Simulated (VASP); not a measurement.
These are PBE GGA, VASP's PBE PAW potentials (set 64) (plane waves; VASP) values and carry that method's errors.

Input for VASP

INCAR:
```
ALGO = Normal
EDIFF = 1E-7
EDIFFG = -0.01
ENCUT = 520
GGA = PE
IBRION = 2
ISIF = 4
ISMEAR = 1
LASPH = T
LCHARG = F
LMAXMIX = 4
LREAL = F
LWAVE = F
NELM = 100
NSW = 30
PREC = Accurate
SIGMA = 0.1
SYSTEM = InN
```

File POSCAR:
```
InN
1
    1.8281875462    -3.1665137906     0.0000000000
    1.8281875462     3.1665137906     0.0000000000
    0.0000000000     0.0000000000     5.8968255961
In N
2 2
Direct
  0.6666670000   0.3333330000   0.4998532939
  0.3333330000   0.6666670000   0.9998532939
  0.6666670000   0.3333330000   0.8791467061
  0.3333330000   0.6666670000   0.3791467061
```

File KPOINTS:
```
Regular mesh
0
G
  10 10 6
0 0 0
```

POTCAR, in this order: In_d N (PBE.64 set). Program: vasp_std.

Unless said otherwise, spin-orbit coupling is left out, though it shifts the bands of the heavy elements here.

Task: What does the run give for the energy per atom (σ→0), band gap (on the k-mesh)?

Result: 
```
Property                                                    Result
------------------------  ----------------------------------------
energy per atom (σ→0)                               -5.333 eV/atom
band gap (on the k-mesh)  none (metal, semimetal or under 0.01 eV)
```

### OSZICAR
```
...
       N       E                     dE             d eps       ncg     rms          rms(c)
DAV:   1    -0.213325199855E+02   -0.55031E-05   -0.23025E-02  2464   0.110E+00    0.533E-02
DAV:   2    -0.213325823816E+02   -0.62396E-04   -0.84535E-04  3960   0.336E-01    0.235E-02
DAV:   3    -0.213325767819E+02    0.55997E-05   -0.90536E-06  3488   0.343E-02    0.152E-02
DAV:   4    -0.213325735892E+02    0.31928E-05   -0.38792E-06  3886   0.326E-02    0.288E-03
DAV:   5    -0.213325736180E+02   -0.28855E-07   -0.10256E-06  2730   0.990E-03    0.227E-03
DAV:   6    -0.213325736087E+02    0.93128E-08   -0.35810E-08  1280   0.261E-03
   4 F= -.21332574E+02 E0= -.21332671E+02  d E =-.591456E-04
```

The compound is InN in the wurtzite structure. This cell is one point of a volume scan, at 1.06 of the reference volume. Symmetry was kept, so distortions that lower it aren't found.
